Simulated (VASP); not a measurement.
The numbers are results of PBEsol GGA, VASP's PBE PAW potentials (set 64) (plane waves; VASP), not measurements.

Gaps are without spin-orbit coupling.

The volume per atom is 12.19 Å³/atom, the band gap (over mesh and band path) is 2.37 eV and the smallest direct gap (over mesh and band path) is 2.48 eV.

Problem. Which relaxed crystal gives these values?
(A) MnAlF5, Immm (71)
(B) KCl, Fm-3m (225)
(C) SiO2, P4_12_12 (92)
(D) PbI2, P6_3mc (186)

Solution. A, MnAlF5, Immm (71), computed in ferromagnetic order (5 μB per Mn); other magnetic orders, which can change the gap, don't fit in its cell with one Mn.
